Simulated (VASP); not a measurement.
VASP runs on BaF₂ (fluorite) share one base input (PBE GGA, plane waves, VASP's PBE PAW potentials (set 64)) and change the settings named in each case.

INCAR:
```
# general
SYSTEM  = BaF2
PREC    = Accurate
ENCUT   = 520   # plane-wave cut-off (eV)
LREAL   = .FALSE.   # projection in real space or not
LASPH   = .TRUE.

# electronic loop
EDIFF   = 1E-6
NELM    = 100
ALGO    = Normal   # blocked Davidson
LMAXMIX = 4   # l cut-off of mixed one-centre charges

# smearing
ISMEAR  = 0   # Gaussian
SIGMA   = 0.05   # width (eV)

# functional
GGA     = PE   # PBE

# ions
ISIF    = 2   # forces and stress, cell fixed

# output
LWAVE   = .FALSE.
LCHARG  = .FALSE.
```

**POSCAR**
```
BaF2
4.3655340
  0.0000000000   0.7114295754   0.7027575550
  0.7255918749   0.0000000000   0.7027575550
  0.7255918749   0.7114295754   0.0000000000
Ba F
1 2
direct
  0.0000000000   0.0000000000   0.0000000000
  0.2500000000   0.2500000000   0.2500000000
  0.7435020000   0.7564980000   0.7564980000
```

File KPOINTS:
```
Automatic mesh
0
Gamma
6 6 6
0 0 0
```

POTCAR, in this order: Ba_sv F (PBE.64 set). Program: vasp_std.

```json
[
 {"change": "base run", "E(σ→0) (eV/atom)": "-5.7040", "−TS (eV)": "0.0000"},
 {"change": "ISMEAR = 2, SIGMA = 0.01", "E(σ→0) (eV/atom)": "-5.7040", "−TS (eV)": "0.0000"},
 {"change": "ISMEAR = 1, SIGMA = 0.1", "E(σ→0) (eV/atom)": "-5.7038", "−TS (eV)": "0.0080"},
 {"change": "ISMEAR = 2, SIGMA = 0.02", "E(σ→0) (eV/atom)": "-5.7040", "−TS (eV)": "0.0000"},
 {"change": "SIGMA = 0.5", "E(σ→0) (eV/atom)": "-5.7040", "−TS (eV)": "0.0000"},
 {"change": "SIGMA = 0.3", "E(σ→0) (eV/atom)": "-5.7040", "−TS (eV)": "0.0000"},
 {"change": "ISMEAR = 1, SIGMA = 0.3", "E(σ→0) (eV/atom)": "-5.6996", "−TS (eV)": "0.0549"},
 {"change": "ISMEAR = -5, SIGMA removed", "E(σ→0) (eV/atom)": "-5.7040", "−TS (eV)": "0.0000"},
 {"change": "ISMEAR = -4, SIGMA removed", "E(σ→0) (eV/atom)": "-5.7040", "−TS (eV)": "0.0000"}
]
```
 Unless said otherwise, spin-orbit coupling is left out, though it shifts the bands of the heavy elements here.

Left out are runs that ran out of time, are held back, or changed the cell or the kind of run, fixed moments of cells without a moment, rows past the twelfth, gaps on odd meshes, pressures of charged cells and columns that move by less than the noise.

The compound is BaF2 in the fluorite structure. The cell was not relaxed at this level, it is distorted from the ideal structure.
